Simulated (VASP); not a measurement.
# NaTcTe3 (Pm-3m) in VASP: a series of runs, part 2 of 2

VASP 6.6.1. The steps go on from the part before.

## (4) Relaxation of cell and atoms, r2SCAN

This run uses another cell than the first one, of 17.15 Å³/atom.

File POSCAR:

```
NaTcTe3
1.0
    4.4100000000      0.0000000000      0.0000000000
    0.0000000000      4.4100000000      0.0000000000
    0.0000000000      0.0000000000      4.4100000000
Na Tc Te
1 1 3
Direct
    0.0000000000      0.0000000000      0.0000000000
    0.5000000000      0.5000000000      0.5000000000
    0.5000000000      0.5000000000      0.0000000000
    0.0000000000      0.5000000000      0.5000000000
    0.5000000000      0.0000000000      0.5000000000
```

File INCAR.step1:

```
  PREC = Accurate
  ENCUT = 600
  ISMEAR = 1
  SIGMA = 0.1
  LREAL = F
  LASPH = T
  NELM = 100
  GGA = PE
  ALGO = Normal
  EDIFF = 1E-4
  LWAVE = T
  LCHARG = F
```

File INCAR.step2:

```
  PREC = Accurate
  ENCUT = 600
  EDIFF = 1E-7
  ISMEAR = 1
  SIGMA = 0.1
  LREAL = F
  LASPH = T
  NELM = 100
  ALGO = Normal
  ISIF = 3
  LWAVE = F
  LCHARG = F
  METAGGA = R2SCAN
  LMIXTAU = T
  IBRION = 2
  NSW = 80
  EDIFFG = -0.01
  ISTART = 1
```

File KPOINTS:

```
Automatic mesh
0
Gamma
  5 5 5
```

Potentials or basis: VASP PAW PBE potentials, release 64 (Na_pv, Tc_pv, Te).

Run with:

```console
$ cat potpaw_PBE.64/Na_pv/POTCAR potpaw_PBE.64/Tc_pv/POTCAR potpaw_PBE.64/Te/POTCAR > POTCAR
$ cp INCAR.step1 INCAR
$ mpirun -np 1 vasp_std > vasp.out
$ cp INCAR.step2 INCAR
$ mpirun -np 1 vasp_std > vasp.out
```

OUTCAR:

```text
PREC = Accurate
   ENCUT = 600
   EDIFF = 1E-7
   ISMEAR = 1
   LREAL = F
   LASPH = T
   NELM = 100
   ISIF = 3
   METAGGA = R2SCAN
   IBRION = 2
   NSW = 80
   EDIFFG = -0.01
   ISTART = 1

 ion  position               nearest neighbor table
   1  0.000  0.000  0.000-   3 3.12   4 3.12   5 3.12   4 3.12   5 3.12   3 3.12   4 3.12   4 3.12
                             3 3.12   5 3.12   5 3.12   3 3.12
   2  0.500  0.500  0.500-   3 2.21   4 2.21   5 2.21   3 2.21   5 2.21   4 2.21
   3  0.500  0.500  0.000-   2 2.21   2 2.21   4 3.12   5 3.12   1 3.12   4 3.12   5 3.12   1 3.12
                             5 3.12   5 3.12   1 3.12   4 3.12   4 3.12   1 3.12
   4  0.000  0.500  0.500-   2 2.21   2 2.21   3 3.12   5 3.12   1 3.12   3 3.12   1 3.12   5 3.12
                             1 3.12   1 3.12   3 3.12   5 3.12   3 3.12   5 3.12
   5  0.500  0.000  0.500-   2 2.21   2 2.21   3 3.12   4 3.12   1 3.12   3 3.12   1 3.12   3 3.12
                             4 3.12   3 3.12   1 3.12   4 3.12   1 3.12   4 3.12

  LATTYP: Found a simple cubic cell.
 ALAT       =     4.4100000000

  Lattice vectors:

 A1 = (   4.4100000000,   0.0000000000,   0.0000000000)
 A2 = (   0.0000000000,   4.4100000000,   0.0000000000)
 A3 = (   0.0000000000,   0.0000000000,   4.4100000000)

Analysis of symmetry for initial positions (statically):
=====================================================================
 Subroutine PRICEL returns:
 Original cell was already a primitive cell.

 Routine SETGRP: Setting up the symmetry group for a
 simple cubic supercell.

 Subroutine GETGRP returns: Found 48 space group operations
 (whereof 48 operations were pure point group operations)
 out of a pool of 48 trial point group operations.

The static configuration has the point symmetry O_h .

Analysis of symmetry for dynamics (positions and initial velocities):
=====================================================================
 Subroutine PRICEL returns:
 Original cell was already a primitive cell.

 Routine SETGRP: Setting up the symmetry group for a
 simple cubic supercell.

 Subroutine GETGRP returns: Found 48 space group operations
 (whereof 48 operations were pure point group operations)
 out of a pool of 48 trial point group operations.

The dynamic configuration has the point symmetry O_h .

 Subroutine INISYM returns: Found 48 space group operations
 (whereof 48 operations are pure point group operations),
 and found     1 'primitive' translations

----------------------------------------------------------------------------------------

                                     Primitive cell

  volume of cell :      85.7661

  direct lattice vectors                    reciprocal lattice vectors
     4.410000000  0.000000000  0.000000000     0.226757370  0.000000000  0.000000000
     0.000000000  4.410000000  0.000000000     0.000000000  0.226757370  0.000000000
     0.000000000  0.000000000  4.410000000     0.000000000  0.000000000  0.226757370

  length of vectors
     4.410000000  4.410000000  4.410000000     0.226757370  0.226757370  0.226757370

  position of ions in fractional coordinates (direct lattice)
     0.000000000  0.000000000  0.000000000
     0.500000000  0.500000000  0.500000000
     0.500000000  0.500000000  0.000000000
     0.000000000  0.500000000  0.500000000
     0.500000000  0.000000000  0.500000000

  ion indices of the primitive-cell ions
   primitive index   ion index
                 1           1
                 2           2
                 3           3
                 4           4
                 5           5

----------------------------------------------------------------------------------------

 KPOINTS: Automatic mesh

Automatic generation of k-mesh.
 Grid dimensions read from file:
 generate k-points for:    5    5    5

 Generating k-lattice:

  Cartesian coordinates                     Fractional coordinates (reciprocal lattice)
     0.045351474  0.000000000  0.000000000     0.200000000  0.000000000  0.000000000
     0.000000000  0.045351474  0.000000000     0.000000000  0.200000000  0.000000000
     0.000000000  0.000000000  0.045351474     0.000000000  0.000000000  0.200000000

  Length of vectors
     0.045351474  0.045351474  0.045351474

  Shift w.r.t. Gamma in fractional coordinates (k-lattice)
     0.000000000  0.000000000  0.000000000

 Subroutine IBZKPT returns following result:
 ===========================================

 Found     10 irreducible k-points:

 Following reciprocal coordinates:
            Coordinates               Weight
  0.000000  0.000000  0.000000      1.000000
  0.200000  0.000000  0.000000      6.000000
  0.400000  0.000000  0.000000      6.000000
  0.200000  0.200000  0.000000     12.000000
  0.400000  0.200000  0.000000     24.000000
  0.400000  0.400000  0.000000     12.000000
  0.200000  0.200000  0.200000      8.000000
  0.400000  0.200000  0.200000     24.000000
  0.400000  0.400000  0.200000     24.000000
  0.400000  0.400000  0.400000      8.000000
   k-points           NKPTS =     10   k-points in BZ     NKDIM =     10   number of bands    NBANDS=     23
   number of dos      NEDOS =    301   number of ions     NIONS =      5
   total plane-waves  NPLWV =  46656
   dimension x,y,z NGX =    36 NGY =   36 NGZ =   36
   dimension x,y,z NGXF=    72 NGYF=   72 NGZF=   72
   ions per type =               1   1   3
   NGX,Y,Z   is equivalent  to a cutoff of  13.57, 13.57, 13.57 a.u.
   NGXF,Y,Z  is equivalent  to a cutoff of  27.14, 27.14, 27.14 a.u.
 SYSTEM =  unknown system
   PREC   = accura    normal or accurate (medium, high low for compatibility)
   ISTART =      1    job   : 0-new  1-cont  2-samecut
   ICHARG =      0    charge: 1-file 2-atom 10-const
   ISPIN  =      1    spin polarized calculation?
   LNONCOLLINEAR =      F non collinear calculations
   LSORBIT =      F    spin-orbit coupling
   LASPH  =      T    aspherical Exc in radial PAW
   ENCUT  =  600.0 eV  44.10 Ry    6.64 a.u.   8.81  8.81  8.81*2*pi/ulx,y,z
   NELM   =    100;   NELMIN=  2; NELMDL=  0     # of ELM steps
   EDIFF  = 0.1E-06   stopping-criterion for ELM
   LREAL  =      F    real-space projection
   EDIFFG = -.1E-01   stopping-criterion for IOM
   NSW    =     80    number of steps for IOM
   IBRION =      2    ionic relax: 0-MD 1-quasi-New 2-CG
   NFREE  =      1    steps in history (QN), initial steepest desc. (CG)
   ISIF   =      3    stress and relaxation
   ISYM   =      2    0-nonsym 1-usesym 2-fastsym
   POTIM  = 0.5000    time-step for ionic-motion
   TEBEG  =    0.0;   TEEND  =   0.0 temperature during run
   PSTRESS=    0.0 pullay stress
   NELECT =      38.0000    total number of electrons
   NUPDOWN=      -1.0000    fix difference up-down
   EMIN   =  10.00;   EMAX   =-10.00  energy-range for DOS
   EFERMI =   0.00;   METHOD = LEGACY
   ISMEAR =     1;   SIGMA  =   0.10  broadening in eV -4-tet -1-fermi 0-gaus
   EFERMI_NEDOS =   21; number of points for ismear=-14 and -15
   IALGO  =     38    algorithm
   IMIX   =      4    mixing-type and parameters
     AMIX     =   0.40;   BMIX     =  1.00
     AMIX_MAG =   1.60;   BMIX_MAG =  1.00
  volume/ion in A,a.u.               =      17.15       115.76
  Fermi-wavevector in a.u.,A,eV,Ry     =   1.248047  2.358466 21.192708  1.557620
  Thomas-Fermi vector in A             =   2.382151
   LORBIT       =      0    0 simple, 1 ext, 2 COOP (PROOUT), +10 PAW based schemes
   METAGGA = R2SCAN    functional components
   LHFCALC =     F    Hartree Fock is set to
   AEXX    =    0.0000 exact exchange contribution
   IVDW    =     0    specifies the selected vdW correction
   LEPSILON=     F    determine dielectric tensor
   LRPA    =     F    only Hartree local field effects (RPA)
 conjugate gradient relaxation of ions
 non-spin polarized calculation
 Methfessel and Paxton  Order N= 1 SIGMA  =   0.10
  energy-cutoff  :      600.00
  volume of cell :       85.77
 maximum number of plane-waves:      2897
 NGX is ok and might be reduce to    36
   NGX = 17   NGY = 17   NGZ = 17

--------------------------------------- Ionic step        1  -------------------------------------------

 number of electron      38.0000010 magnetization

 Free energy of the ion-electron system (eV)
  ---------------------------------------------------
  ext. energy  EPLUGINS =         0.00000000
  ---------------------------------------------------
  free energy    TOTEN  =       -92.17651890 eV

  energy without entropy =      -92.16427564  energy(sigma->0) =      -92.17243781

 E-fermi :  12.9710     XC(G=0): -12.2755

 val. band max:       12.9294796186   @ k =   0.4000   0.2000   0.2000
 cond. band min:      12.9784971545   @ k =   0.4000   0.2000   0.0000
 fundamental gap:      0.0490175359
 Fermi energy:        12.9710090060

 k-point     1 :       0.0000    0.0000    0.0000
  band No.  band energies     occupation
      1     -28.4575      2.00000
      2     -28.4575      2.00000
      3     -28.4575      2.00000
      4     -13.5522      2.00000
      5     -13.5522      2.00000
      6     -13.5522      2.00000
[... 1053 lines left out ...]
  energy  without entropy=     -105.0559745658  energy(sigma->0) =     -105.05338790

--------------------------------------- Ionic step        8  -------------------------------------------

 number of electron      37.9999964 magnetization

 Free energy of the ion-electron system (eV)
  ---------------------------------------------------
  ext. energy  EPLUGINS =         0.00000000
  ---------------------------------------------------
  free energy    TOTEN  =      -105.05218108 eV

  energy without entropy =     -105.05597367  energy(sigma->0) =     -105.05344527

 E-fermi :   5.1155     XC(G=0):  -9.4182

 val. band max:        5.0823175601   @ k =   0.4000   0.4000   0.4000
 cond. band min:       5.1286966187   @ k =   0.2000   0.0000   0.0000
 fundamental gap:      0.0463790586
 Fermi energy:         5.1154563222

 k-point     1 :       0.0000    0.0000    0.0000
  band No.  band energies     occupation
      1     -35.1647      2.00000
      2     -35.1647      2.00000
      3     -35.1647      2.00000
      4     -20.7839      2.00000
      5     -20.7839      2.00000
      6     -20.7839      2.00000
[... 281 lines left out ...]
  FREE ENERGIE OF THE ION-ELECTRON SYSTEM (eV)
  ---------------------------------------------------
  free  energy   TOTEN  =      -105.0521810762 eV

  energy  without entropy=     -105.0559736711  energy(sigma->0) =     -105.05344527

 reached required accuracy - stopping structural energy minimisation
```

It took 6.7 min on 1 thread of Intel Xeon 6975P-C (Granite Rapids), shared host; peak memory 0.24 GiB.

Results:

```yaml
Free_energy: -105.0522 eV
Relaxed_volume: 29.97 Å³/atom
Relaxed_cell: a = 5.311 Å, b = 5.311 Å, c = 5.311 Å, α = 90.00°, β = 90.00°, γ = 90.00°
Space_group_after_relaxing_to_0.1_Å: Pm-3m (No. 221)
Energy_gained_by_relaxing: 2575.1 meV/atom
Ionic_steps: 8
Pressure_after_relaxing: 0.0 GPa
```

Step by step:
```csv
step,energy change (eV),largest force (eV/Å),pressure (GPa),volume (Å³)
1,0.0000,0.0000,106.08,85.77
2,-5.4282,0.0000,-7.90,318.08
3,-12.7268,0.0000,-3.53,162.43
4,-12.8248,0.0000,-2.17,156.96
5,-12.8755,0.0000,0.14,149.46
6,-12.8742,0.0000,-0.39,150.98
7,-12.8756,0.0000,0.12,149.56
8,-12.8757,0.0000,0.00,149.85
```

Final structure:
```cif
data_structure
_symmetry_space_group_name_H-M 'P 1'
_symmetry_Int_Tables_number 1
_cell_length_a 5.3115
_cell_length_b 5.3115
_cell_length_c 5.3115
_cell_angle_alpha 90.000
_cell_angle_beta 90.000
_cell_angle_gamma 90.000
_cell_volume 149.85
loop_
_atom_site_label
_atom_site_type_symbol
_atom_site_fract_x
_atom_site_fract_y
_atom_site_fract_z
_atom_site_occupancy
Na1 Na 0.00000 0.00000 0.00000 1
Tc1 Tc 0.50000 0.50000 0.50000 1
Te1 Te 0.50000 0.50000 0.00000 1
Te2 Te 0.00000 0.50000 0.50000 1
Te3 Te 0.50000 0.00000 0.50000 1
```

Caveat: the volume moved by over 15 % at a fixed basis, so the end points are rough; the highest band is partly filled, so the run has too few bands; the PAW data sets were made with another functional, which shifts forces and pressure a little; spin-orbit coupling is left out, which moves the levels of the heavy elements.

## (5) Overview

```tsv
task	cell	k mesh	cutoff (eV)	gap on the mesh (eV)	pressure (GPa)
single point	a = 5.321 Å, 5 atoms	5 × 5 × 5	520	none	-0.1
single point	a = 5.327 Å, 5 atoms	4 × 4 × 4	520	none	-0.1
relaxation of cell and atoms	relaxed from a = 4.410 Å, 5 atoms	5 × 5 × 5	600	-	0.0
```

Alike in all rows: level r2SCAN; potentials or basis VASP PAW PBE potentials, release 64 (Na_pv, Tc_pv, Te); no spin polarisation; smearing methfessel-paxton 0.1 eV.

Caveats: the PAW data sets were made with another functional, which shifts forces and pressure a little; spin-orbit coupling is left out, which moves the levels of the heavy elements; the volume moved by over 15 % at a fixed basis, so the end points are rough (at least some runs); the highest band is partly filled, so the run has too few bands (at least some runs).

Total energies depend on the potentials used, so only differences within one code and one set of settings carry meaning.

The gap in the log of VASP goes by the Fermi energy; the results here count the filled bands.